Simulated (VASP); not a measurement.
# Ta3Si3N (P6/mmm) in VASP: notebook

One crystal, Ta3Si3N, is run at these levels: PBE; tasks: relaxation of cell and atoms.

Program: VASP 6.6.1. These are calculated values, not measurements. Logs are shortened: lines on timing, memory, paths and dates and some standing lists are left out, and cuts for length are marked.

## Step 1: Starting point

Symmetry: P6/mmm, No. 191, hexagonal system. The conventional cell has a = 4.633 Å, b = 4.633 Å, c = 7.062 Å, α = 90.00°, β = 90.00°, γ = 120.00°. Ta (site symmetry mmm) is surrounded by 2 N at 2.32 Å and 4 Ta at 2.32 Å. Around Si (site symmetry 6mm) lie 1 Si at 1.69 Å and 1 N at 1.84 Å. Around Si (site symmetry 6/mmm) lie 2 Si at 1.69 Å. N (site symmetry 6/mmm) is surrounded by 2 Si at 1.84 Å.

The cell was built by a generator and needn't be a form met in nature.

## Step 2: Relaxation of cell and atoms, PBE

Contents of INCAR:

```
SYSTEM = Ta3Si3N
ALGO = Fast
EDIFF = 1E-4
EDIFFG = -0.08
ENCUT = 520
GGA = PE
IBRION = 2
ISIF = 3
ISMEAR = 0
KPAR = 2
LASPH = .True.
LCHARG = .False.
LREAL = .False.
LWAVE = .False.
NELM = 60
NSW = 24
PREC = Normal
SIGMA = 0.15
```

Contents of KPOINTS:

```
k-points
0
Gamma
  4 4 2
  0 0 0
```

Contents of POSCAR:

```
Ta3Si3N
1.0
    4.6331621100      0.0000000000      0.0000000000
   -2.3165810600      4.0124360900      0.0000000000
    0.0000000000      0.0000000000      7.0619572000
Ta Si N
3 3 1
Direct
    0.5000000000      0.0000000000      0.5000000000
    0.0000000000      0.5000000000      0.5000000000
    0.5000000000      0.5000000000      0.5000000000
    0.0000000000      0.0000000000      0.2393685700
    0.0000000000      0.0000000000      0.7606314300
    0.0000000000      0.0000000000      0.0000000000
    0.0000000000      0.0000000000      0.5000000000
```

Potentials or basis: VASP PAW PBE potentials, release 64 (Ta_pv, Si, N).

Launch:

```bash
cat potpaw_PBE.64/Ta_pv/POTCAR potpaw_PBE.64/Si/POTCAR potpaw_PBE.64/N/POTCAR > POTCAR
mpirun -np 2 vasp_std > vasp.out
```

OUTCAR:

```text
SYSTEM = Ta3Si3N
   EDIFF = 1E-4
   EDIFFG = -0.08
   ENCUT = 520
   GGA = PE
   IBRION = 2
   ISIF = 3
   ISMEAR = 0
   LASPH = .True.
   LREAL = .False.
   NELM = 60
   NSW = 24
   PREC = Normal

 ion  position               nearest neighbor table
   1  0.500  0.000  0.500-   7 2.32   7 2.32   2 2.32   2 2.32   3 2.32   3 2.32   4 2.96   5 2.96
                             4 2.96   5 2.96
   2  0.000  0.500  0.500-   3 2.32   3 2.32   1 2.32   1 2.32   7 2.32   7 2.32   5 2.96   5 2.96
                             4 2.96   4 2.96
   3  0.500  0.500  0.500-   2 2.32   2 2.32   7 2.32   7 2.32   1 2.32   1 2.32   4 2.96   4 2.96
                             5 2.96   5 2.96
   4  0.000  0.000  0.239-   6 1.69   7 1.84   1 2.96   1 2.96   3 2.96   3 2.96   2 2.96   2 2.96

   5  0.000  0.000  0.761-   6 1.69   7 1.84   1 2.96   1 2.96   3 2.96   3 2.96   2 2.96   2 2.96

   6  0.000  0.000  0.000-   4 1.69   5 1.69
   7  0.000  0.000  0.500-   4 1.84   5 1.84   1 2.32   1 2.32   3 2.32   3 2.32   2 2.32   2 2.32

  LATTYP: Found a hexagonal cell.
 ALAT       =     4.6331621100
 C/A-ratio  =     1.5242197515

  Lattice vectors:

 A1 = (   4.6331621100,   0.0000000000,   0.0000000000)
 A2 = (  -2.3165810600,   4.0124360900,   0.0000000000)
 A3 = (   0.0000000000,   0.0000000000,   7.0619572000)

Analysis of symmetry for initial positions (statically):
=====================================================================
 Subroutine PRICEL returns:
 Original cell was already a primitive cell.

 Routine SETGRP: Setting up the symmetry group for a
 hexagonal supercell.

 Subroutine GETGRP returns: Found 24 space group operations
 (whereof 24 operations were pure point group operations)
 out of a pool of 24 trial point group operations.

The static configuration has the point symmetry D_6h.

Analysis of symmetry for dynamics (positions and initial velocities):
=====================================================================
 Subroutine PRICEL returns:
 Original cell was already a primitive cell.

 Routine SETGRP: Setting up the symmetry group for a
 hexagonal supercell.

 Subroutine GETGRP returns: Found 24 space group operations
 (whereof 24 operations were pure point group operations)
 out of a pool of 24 trial point group operations.

The dynamic configuration has the point symmetry D_6h.

 Subroutine INISYM returns: Found 24 space group operations
 (whereof 24 operations are pure point group operations),
 and found     1 'primitive' translations

----------------------------------------------------------------------------------------

                                     Primitive cell

  volume of cell :     131.2837

  direct lattice vectors                    reciprocal lattice vectors
     4.633162110  0.000000000  0.000000000     0.215835314  0.124612577  0.000000000
    -2.316581060  4.012436090  0.000000000     0.000000000  0.249225153  0.000000000
     0.000000000  0.000000000  7.061957200     0.000000000  0.000000000  0.141603804

  length of vectors
     4.633162110  4.633162115  7.061957200     0.249225154  0.249225153  0.141603804

  position of ions in fractional coordinates (direct lattice)
     0.500000000  0.000000000  0.500000000
     0.000000000  0.500000000  0.500000000
     0.500000000  0.500000000  0.500000000
     0.000000000  0.000000000  0.239368570
     0.000000000  0.000000000  0.760631430
     0.000000000  0.000000000  0.000000000
     0.000000000  0.000000000  0.500000000

  ion indices of the primitive-cell ions
   primitive index   ion index
                 1           1
                 2           2
                 3           3
                 4           4
                 5           5
                 6           6
                 7           7

----------------------------------------------------------------------------------------

 KPOINTS: k-points

Automatic generation of k-mesh.
 Grid dimensions read from file:
 generate k-points for:    4    4    2

 Generating k-lattice:

  Cartesian coordinates                     Fractional coordinates (reciprocal lattice)
     0.053958829  0.031153144  0.000000000     0.250000000  0.000000000  0.000000000
     0.000000000  0.062306288  0.000000000     0.000000000  0.250000000  0.000000000
     0.000000000  0.000000000  0.070801902     0.000000000  0.000000000  0.500000000

  Length of vectors
     0.062306288  0.062306288  0.070801902

  Shift w.r.t. Gamma in fractional coordinates (k-lattice)
     0.000000000  0.000000000  0.000000000

 Subroutine IBZKPT returns following result:
 ===========================================

 Found      8 irreducible k-points:

 Following reciprocal coordinates:
            Coordinates               Weight
  0.000000  0.000000  0.000000      1.000000
  0.250000  0.000000  0.000000      6.000000
  0.500000  0.000000  0.000000      3.000000
  0.250000  0.250000  0.000000      6.000000
  0.000000  0.000000  0.500000      1.000000
  0.250000  0.000000  0.500000      6.000000
  0.500000  0.000000  0.500000      3.000000
  0.250000  0.250000  0.500000      6.000000
   k-points           NKPTS =      8   k-points in BZ     NKDIM =      8   number of bands    NBANDS=     30
   number of dos      NEDOS =    301   number of ions     NIONS =      7
   total plane-waves  NPLWV =  31360
   dimension x,y,z NGX =    28 NGY =   28 NGZ =   40
   dimension x,y,z NGXF=    56 NGYF=   56 NGZF=   80
   ions per type =               3   3   1
   NGX,Y,Z   is equivalent  to a cutoff of  10.05, 10.05,  9.42 a.u.
   NGXF,Y,Z  is equivalent  to a cutoff of  20.09, 20.09, 18.83 a.u.
 SYSTEM =  Ta3Si3N
   PREC   = normal    normal or accurate (medium, high low for compatibility)
   ISTART =      0    job   : 0-new  1-cont  2-samecut
   ICHARG =      2    charge: 1-file 2-atom 10-const
   ISPIN  =      1    spin polarized calculation?
   LNONCOLLINEAR =      F non collinear calculations
   LSORBIT =      F    spin-orbit coupling
   LASPH  =      T    aspherical Exc in radial PAW
   ENCUT  =  520.0 eV  38.22 Ry    6.18 a.u.   8.61  8.61 13.13*2*pi/ulx,y,z
   NELM   =     60;   NELMIN=  2; NELMDL= -5     # of ELM steps
   EDIFF  = 0.1E-03   stopping-criterion for ELM
   LREAL  =      F    real-space projection
   EDIFFG = -.8E-01   stopping-criterion for IOM
   NSW    =     24    number of steps for IOM
   IBRION =      2    ionic relax: 0-MD 1-quasi-New 2-CG
   NFREE  =      1    steps in history (QN), initial steepest desc. (CG)
   ISIF   =      3    stress and relaxation
   ISYM   =      2    0-nonsym 1-usesym 2-fastsym
   POTIM  = 0.5000    time-step for ionic-motion
   TEBEG  =    0.0;   TEEND  =   0.0 temperature during run
   PSTRESS=    0.0 pullay stress
   NELECT =      50.0000    total number of electrons
   NUPDOWN=      -1.0000    fix difference up-down
   EMIN   =  10.00;   EMAX   =-10.00  energy-range for DOS
   EFERMI =   0.00;   METHOD = LEGACY
   ISMEAR =     0;   SIGMA  =   0.15  broadening in eV -4-tet -1-fermi 0-gaus
   EFERMI_NEDOS =   21; number of points for ismear=-14 and -15
   IALGO  =     68    algorithm
   IMIX   =      4    mixing-type and parameters
     AMIX     =   0.40;   BMIX     =  1.00
     AMIX_MAG =   1.60;   BMIX_MAG =  1.00
  volume/ion in A,a.u.               =      18.75       126.56
  Fermi-wavevector in a.u.,A,eV,Ry     =   1.186664  2.242471 19.159350  1.408173
  Thomas-Fermi vector in A             =   2.322832
   LORBIT       =      0    0 simple, 1 ext, 2 COOP (PROOUT), +10 PAW based schemes
   GGA     = PE    functional components
   LHFCALC =     F    Hartree Fock is set to
   AEXX    =    0.0000 exact exchange contribution
   IVDW    =     0    specifies the selected vdW correction
   LEPSILON=     F    determine dielectric tensor
   LRPA    =     F    only Hartree local field effects (RPA)
 conjugate gradient relaxation of ions
 non-spin polarized calculation
 RMM-DIIS sequential band-by-band and
 Gauss-broadening in eV      SIGMA  =   0.15
  energy-cutoff  :      520.00
  volume of cell :      131.28
 maximum number of plane-waves:      3561
   NGX = 17   NGY = 17   NGZ = 27

--------------------------------------- Ionic step        1  -------------------------------------------

 number of electron      50.0000037 magnetization

 Free energy of the ion-electron system (eV)
  ---------------------------------------------------
  ext. energy  EPLUGINS =         0.00000000
  ---------------------------------------------------
  free energy    TOTEN  =       -38.55888137 eV

  energy without entropy =      -38.50323662  energy(sigma->0) =      -38.53105900

 E-fermi :   4.9923     XC(G=0): -10.0060

 val. band max:        4.9507665120   @ k =   0.2500   0.2500   0.0000
 cond. band min:       5.0406434536   @ k =   0.2500   0.2500   0.5000
 fundamental gap:      0.0898769416
 Fermi energy:         4.9922948650

 k-point     1 :       0.0000    0.0000    0.0000
  band No.  band energies     occupation
      1     -33.3135      2.00000
      2     -31.3555      2.00000
      3     -31.3555      2.00000
      4     -29.9661      2.00000
      5     -29.0372      2.00000
      6     -29.0372      2.00000
[... 293 lines left out ...]
--------------------------------------- Ionic step        2  -------------------------------------------

 number of electron      50.0000110 magnetization

------------------------ aborting loop EDIFF was not reached (unconverged)  ----------------------------

  FORCE on cell =-STRESS in cart. coord.  units (eV):
  Direction    XX          YY          ZZ          XY          YZ          ZX
  --------------------------------------------------------------------------------------
  -------------------------------------------------------------------------------------
  Total       -4.7521256     -4.7521256     54.1220863      0.0000000      0.0000000      0.0000000
  in kB      -25.7549437    -25.7549437    293.3237487      0.0000000      0.0000000      0.0000000
  external PRESSURE =      80.6046204 kB  Pullay stress =       0.0000000 kB
[... 28 lines left out ...]
--------------------------------------- Ionic step        3  -------------------------------------------

 number of electron      49.9999803 magnetization

------------------------ aborting loop EDIFF was not reached (unconverged)  ----------------------------

  FORCE on cell =-STRESS in cart. coord.  units (eV):
  Direction    XX          YY          ZZ          XY          YZ          ZX
  --------------------------------------------------------------------------------------
  -------------------------------------------------------------------------------------
  Total       -7.0569309     -7.0569309     41.4031558      0.0000000      0.0000000      0.0000000
  in kB      -44.7545016    -44.7545017    262.5755618      0.0000001      0.0000000      0.0000000
  external PRESSURE =      57.6888528 kB  Pullay stress =       0.0000000 kB
[... 22 lines left out ...]
  FREE ENERGIE OF THE ION-ELECTRON SYSTEM (eV)
  ---------------------------------------------------
  free  energy   TOTEN  =       -42.0390726193 eV

  energy  without entropy=      -41.9224391417  energy(sigma->0) =      -41.98075588

[... ionic steps 4 to 11 ...]

--------------------------------------- Ionic step       12  -------------------------------------------

 number of electron      49.9999991 magnetization

------------------------ aborting loop because EDIFF is reached ----------------------------------------
[... 77 lines left out ...]
--------------------------------------- Ionic step       14  -------------------------------------------

 number of electron      49.9999971 magnetization

 Free energy of the ion-electron system (eV)
  ---------------------------------------------------
  ext. energy  EPLUGINS =         0.00000000
  ---------------------------------------------------
  free energy    TOTEN  =       -49.86106106 eV

  energy without entropy =      -49.76949191  energy(sigma->0) =      -49.81527648

 E-fermi :   2.3059     XC(G=0):  -8.4122

 val. band max:        2.3009259920   @ k =   0.2500   0.2500   0.0000
 cond. band min:       2.3252626546   @ k =   0.5000   0.0000   0.0000
 fundamental gap:      0.0243366626
 Fermi energy:         2.3058880534

 k-point     1 :       0.0000    0.0000    0.0000
  band No.  band energies     occupation
      1     -33.5229      2.00000
      2     -32.9801      2.00000
      3     -32.9801      2.00000
      4     -32.5996      2.00000
      5     -32.2975      2.00000
      6     -32.2975      2.00000
[... 287 lines left out ...]
  FREE ENERGIE OF THE ION-ELECTRON SYSTEM (eV)
  ---------------------------------------------------
  free  energy   TOTEN  =       -49.8610610568 eV

  energy  without entropy=      -49.7694919121  energy(sigma->0) =      -49.81527648

 reached required accuracy - stopping structural energy minimisation
```

Run time: 5.4 min. Hardware: 2 MPI ranks of Intel Xeon Platinum 8259CL at 2.50GHz (Skylake/Cascade Lake), shared host; peak memory 0.19 GiB.

Results:

| Quantity | Value |
| --- | --- |
| Free energy | -49.8611 eV |
| Relaxed volume | 27.52 Å³/atom |
| Relaxed cell | a = 5.231 Å, b = 5.231 Å, c = 8.130 Å, α = 90.00°, β = 90.00°, γ = 120.00° |
| Space group after relaxing (to 0.05 Å) | P6/mmm (No. 191) |
| Energy gained by relaxing | 1614.6 meV/atom |
| Ionic steps | 14 |
| Pressure after relaxing | -0.1 GPa |
| Largest force after relaxing | 0.052 eV/Å |
| Band gap on the k mesh | none (metal or under the smearing width) |

Forces in eV/Å, atoms in the order of the input:
```
Ta   0.000  0.000  0.000
Ta   0.000  0.000  0.000
Ta   0.000  0.000  0.000
Si   0.000  0.000  0.052
Si   0.000  0.000 -0.052
Si   0.000  0.000  0.000
N    0.000  0.000  0.000
```

Stress tensor (GPa, compression positive):
```
-0.26  0.00  0.00
 0.00 -0.26  0.00
 0.00  0.00  0.13
```

The path:
| step | energy change (eV) | largest force (eV/Å) | pressure (GPa) | volume (Å³) |
| --- | --- | --- | --- | --- |
| 1 | 0.0000 | 19.2694 | 55.82 | 131.28 |
| 2 | 19.1792 | 25.1327 | 8.06 | 295.62 |
| 3 | -3.4802 | 16.5662 | 5.77 | 252.63 |
| 4 | -7.4472 | 12.1344 | 4.19 | 231.53 |
| 5 | -9.8867 | 6.4546 | 12.32 | 176.93 |
| 6 | -9.4138 | 1.6922 | -9.42 | 237.36 |
| 7 | -11.1132 | 0.2672 | -1.16 | 200.18 |
| 8 | -11.1295 | 0.4395 | -0.64 | 198.73 |
| 9 | -11.1304 | 0.5611 | -0.31 | 197.86 |
| 10 | -11.2371 | 0.5719 | -0.46 | 196.50 |
| 11 | -11.2768 | 0.5458 | -0.51 | 195.19 |
| 12 | -11.2855 | 0.5245 | -0.49 | 194.96 |
| 13 | -11.3020 | 0.1093 | -0.16 | 192.45 |
| 14 | -11.3022 | 0.0519 | -0.13 | 192.67 |

Final structure:
```
Ta Si N
1.0
     5.23112    0.00000    0.00000
    -2.61556    4.53028    0.00000
     0.00000    0.00000    8.13021
Ta Si N
3 3 1
Direct
  0.50000 0.00000 0.50000
  0.00000 0.50000 0.50000
  0.50000 0.50000 0.50000
  0.00000 0.00000 0.28810
  0.00000 0.00000 0.71190
  0.00000 0.00000 0.00000
  0.00000 0.00000 0.50000
```

Levels at points of the mesh, in eV from the Fermi level:
```tsv
k point	band 23	band 24	band 25	band 26	band 27	band 28
(0.00, 0.00, 0.00)	-0.56	-0.40	-0.40	0.18	0.68	1.26
(0.50, 0.00, 0.00)	-0.83	-0.67	-0.41	0.02	0.26	0.71
(0.00, 0.00, 0.50)	-1.41	-0.46	0.22	0.22	1.29	1.29
(0.50, 0.00, 0.50)	-0.79	-0.05	0.02	0.13	0.15	0.33
```

Caveat: the k mesh is coarse (spacing up to 0.44 Å⁻¹), so the values aren't converged; the volume moved by over 15 % at a fixed basis, so the end points are rough; the relaxation stopped at a loose force limit of 0.08 eV/Å, so its end isn't a converged minimum.

(Continued in part 2 of 2.)
